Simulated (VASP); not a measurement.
These are optB88-vdW, VASP's PBE PAW potentials (set 64) (plane waves; VASP) values and carry that method's errors.

A VASP calculation is set up with these files.

**POSCAR**
```
Yb
1
    0.0000000000     2.6007250251     2.6007250251
    2.6007250251     0.0000000000     2.6007250251
    2.6007250251     2.6007250251     0.0000000000
Yb
1
Direct
  0.0000000000   0.0000000000   0.0000000000
```

### INCAR
```
SYSTEM = Yb
PREC = Accurate
ENCUT = 520
EDIFF = 1E-7
NELM = 100
ALGO = Normal
LREAL = .FALSE.
LASPH = .TRUE.
ISMEAR = 0
SIGMA = 0.05
GGA = BO
PARAM1 = 0.1833333333
PARAM2 = 0.22
LUSE_VDW = .TRUE.
AGGAC = 0.0
LMAXMIX = 6
LWAVE = .FALSE.
LCHARG = .FALSE.
ISIF = 2
```

File KPOINTS:
```
Regular mesh
0
G
 9 9 9
```

POTCAR, in this order: Yb_2 (PBE.64 set). Program: vasp_std.

What VASP printed:

### OUTCAR
```
 ion  position               nearest neighbor table
   1  0.000  0.000  0.000-
  LATTYP: Found a face centered cubic cell.
 ALAT       =     5.2014500502
 Subroutine PRICEL returns:
 Original cell was already a primitive cell.
 Subroutine GETGRP returns: Found 48 space group operations
The static configuration has the point symmetry O_h .
The dynamic configuration has the point symmetry O_h .
 Subroutine INISYM returns: Found 48 space group operations
 Subroutine IBZKPT returns following result:
 Found     35 irreducible k-points:

 Following reciprocal coordinates:
            Coordinates               Weight
  0.000000  0.000000  0.000000      1.000000
  0.111111  0.000000  0.000000      8.000000
  0.222222  0.000000  0.000000      8.000000
  0.333333  0.000000  0.000000      8.000000
  0.444444  0.000000  0.000000      8.000000
  0.111111  0.111111  0.000000      6.000000
  0.222222  0.111111  0.000000     24.000000
  0.333333  0.111111  0.000000     24.000000
  0.444444  0.111111  0.000000     24.000000
 -0.444444  0.111111  0.000000     24.000000
 -0.333333  0.111111  0.000000     24.000000
 -0.222222  0.111111  0.000000     24.000000
 -0.111111  0.111111  0.000000     12.000000
  0.222222  0.222222  0.000000      6.000000
  0.333333  0.222222  0.000000     24.000000
  0.444444  0.222222  0.000000     24.000000
 -0.444444  0.222222  0.000000     24.000000
 -0.333333  0.222222  0.000000     24.000000
 -0.222222  0.222222  0.000000     12.000000
  0.333333  0.333333  0.000000      6.000000
  0.444444  0.333333  0.000000     24.000000
 -0.444444  0.333333  0.000000     24.000000
 -0.333333  0.333333  0.000000     12.000000
  0.444444  0.444444  0.000000      6.000000
 -0.444444  0.444444  0.000000     12.000000
...
```

**OSZICAR**
```
       N       E                     dE             d eps       ncg     rms          rms(c)
DAV:   1     0.545792148799E+01    0.54579E+01   -0.43677E+03   600   0.878E+02
DAV:   2     0.110014023158E+01   -0.43578E+01   -0.42951E+01   664   0.502E+01
DAV:   3     0.107276349335E+01   -0.27377E-01   -0.27377E-01   760   0.465E+00
DAV:   4     0.107271075291E+01   -0.52740E-04   -0.52741E-04   784   0.169E-01
DAV:   5     0.107271062252E+01   -0.13039E-06   -0.13049E-06   752   0.533E-03    0.859E+00
DAV:   6     0.106133053426E+01   -0.11380E-01   -0.14825E-03   632   0.268E-01    0.517E+00
DAV:   7     0.105471068324E+01   -0.66199E-02   -0.38119E-03   664   0.444E-01    0.493E-02
DAV:   8     0.105460651298E+01   -0.10417E-03   -0.10972E-04   600   0.677E-02    0.162E-02
DAV:   9     0.105458727626E+01   -0.19237E-04   -0.32156E-05   592   0.345E-02    0.326E-03
DAV:  10     0.105458729605E+01    0.19789E-07   -0.16613E-06   680   0.101E-02    0.920E-04
DAV:  11     0.105458727555E+01   -0.20498E-07   -0.26416E-08   560   0.168E-03
   1 F= 0.10545873E+01 E0= 0.10545947E+01  d E =-.149248E-04
```

OUTCAR:
```
------------------------ aborting loop because EDIFF is reached ----------------------------------------
  FORCE on cell =-STRESS in cart. coord.  units (eV):
  Direction    XX          YY          ZZ          XY          YZ          ZX
  --------------------------------------------------------------------------------------
  Total        0.3223438      0.3223438      0.3223438     -0.0000000      0.0000000     -0.0000000
  in kB       14.6796820     14.6796820     14.6796820     -0.0000000      0.0000000     -0.0000000
  external PRESSURE =      14.6796820 kB  Pullay stress =       0.0000000 kB
  volume of cell :       35.18
      direct lattice vectors                 reciprocal lattice vectors
     0.000000000  2.600725025  2.600725025    -0.192254081  0.192254081  0.192254081
     2.600725025  0.000000000  2.600725025     0.192254081 -0.192254081  0.192254081
     2.600725025  2.600725025  0.000000000     0.192254081  0.192254081 -0.192254081
 POSITION                                       TOTAL-FORCE (eV/Angst)
 -----------------------------------------------------------------------------------
      0.00000      0.00000      0.00000        -0.000000      0.000000     -0.000000
 -----------------------------------------------------------------------------------
    total drift:                               -0.000000     -0.000000     -0.000000
  FREE ENERGIE OF THE ION-ELECTRON SYSTEM (eV)
  ---------------------------------------------------
  free  energy   TOTEN  =         1.0545872756 eV

  energy  without entropy=        1.0546022003  energy(sigma->0) =        1.05459474
```
(Selected blocks of OUTCAR.)

**OUTCAR**
```
 val. band max:        1.6396022340   @ k =  -0.3333   0.3333   0.1111

 cond. band min:       1.8745418747   @ k =  -0.3333   0.3333   0.1111


 Fermi energy:         1.7570914344

 k-point     1 :       0.0000    0.0000    0.0000
  band No.  band energies     occupation
      1     -21.1532      2.00000
      2     -21.1532      2.00000
      3     -21.1532      2.00000
      4      -3.4166      2.00000
      5       4.8639      0.00000
      6       4.8639      0.00000
      7       4.8639      0.00000
      8       7.0983      0.00000

 k-point     2 :       0.1111    0.0000    0.0000
  band No.  band energies     occupation
      1     -21.2030      2.00000
      2     -21.1596      2.00000
      3     -21.1596      2.00000
      4      -3.1184      2.00000
      5       4.4436      0.00000
      6       4.9981      0.00000
      7       4.9981      0.00000
      8       6.9097      0.00000

 k-point     3 :       0.2222    0.0000    0.0000
  band No.  band energies     occupation
      1     -21.3265      2.00000
      2     -21.1758      2.00000
      3     -21.1758      2.00000
      4      -2.2908      2.00000
      5       3.6170      0.00000
      6       5.1197      0.00000
      7       5.1197      0.00000
      8       6.8797      0.00000

 k-point     4 :       0.3333    0.0000    0.0000
  band No.  band energies     occupation
      1     -21.4625      2.00000
      2     -21.1942      2.00000
      3     -21.1942      2.00000
      4      -1.1539      2.00000
      5       2.8618      0.00000
      6       4.8761      0.00000
      7       4.8761      0.00000
      8       7.6322      0.00000

 k-point     5 :       0.4444    0.0000    0.0000
  band No.  band energies     occupation
      1     -21.5489      2.00000
      2     -21.2061      2.00000
      3     -21.2061      2.00000
      4      -0.1859      2.00000
      5       2.3620      0.00000
      6       4.6417      0.00000
      7       4.6417      0.00000
...
```

The 4f electrons (a full shell in divalent Yb) are frozen in the core of the lanthanide potential, so the 4f levels are missing from the bands. Ytterbium is a metal at ambient pressure. The gap between the printed band edges is taken only over the points of the 9 × 9 × 9 mesh, which can miss places where bands touch or cross, and spin–orbit coupling is left out, so it is no evidence of a semiconductor.

The compound is Yb in the fcc structure. This cell is one point of a volume scan, at 0.94 of the reference volume.
